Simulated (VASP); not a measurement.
Level of theory: r2SCAN meta-GGA, VASP's PBE PAW potentials (set 64) (plane waves; VASP).

Input for VASP

### POSCAR
```
VN
1.0
  0.0000000000   2.0532028351   2.0532028351
  2.0532028351   0.0000000000   2.0532028351
  2.0532028351   2.0532028351   0.0000000000
V N
1 1
direct
  0.0000000000   0.0000000000   0.0000000000
  0.5000000000   0.5000000000   0.5000000000
```

**KPOINTS**
```
Automatic mesh
0
Gamma
14 14 14
0 0 0
```

**INCAR**
```
SYSTEM=VN
PREC=Accurate; ENCUT=520; LREAL=.False.
LASPH=.True.
EDIFF=1E-6; NELM=100; ALGO=Normal
LMAXMIX=4; LMIXTAU=.True.
ISMEAR=1; SIGMA=0.1
METAGGA=R2SCAN
IBRION=2; NSW=60; ISIF=3
EDIFFG=-0.01
LWAVE=.False.; LCHARG=.False.
```

POTCAR, in this order: V_sv N (PBE.64 set). Program: vasp_std.

Q: Predict the energy per atom (σ→0), band gap (on the k-mesh).

A: 
- energy per atom (σ→0) = -12800 meV/atom
- band gap (on the k-mesh) = none (metal, semimetal or under 0.01 eV)

OSZICAR:
```
...
DAV:   2    -0.255997798652E+02    0.36446E-03   -0.18678E-03  2709   0.697E-01    0.656E-02
DAV:   3    -0.255997315242E+02    0.48341E-04   -0.19623E-04  3197   0.189E-01    0.339E-02
DAV:   4    -0.255997175441E+02    0.13980E-04   -0.51631E-05  2914   0.862E-02    0.126E-02
DAV:   5    -0.255997211124E+02   -0.35683E-05   -0.67622E-06  2899   0.301E-02    0.882E-03
DAV:   6    -0.255997148016E+02    0.63108E-05   -0.53478E-06  2709   0.282E-02    0.253E-03
DAV:   7    -0.255997171101E+02   -0.23084E-05   -0.34866E-07  1352   0.762E-03    0.437E-04
DAV:   8    -0.255997167905E+02    0.31959E-06   -0.30025E-08  1352   0.208E-03
   3 F= -.25599717E+02 E0= -.25599756E+02  d E =-.589701E-05
```

The compound is VN in the rock salt structure, which distorts at low temperature. This run relaxes it. Symmetry was kept, so distortions that lower it aren't found. The start is the result of an earlier pass. The run is not spin-polarised, so no magnetic state was tried. VASP warned that the highest band is occupied, so more bands are needed.
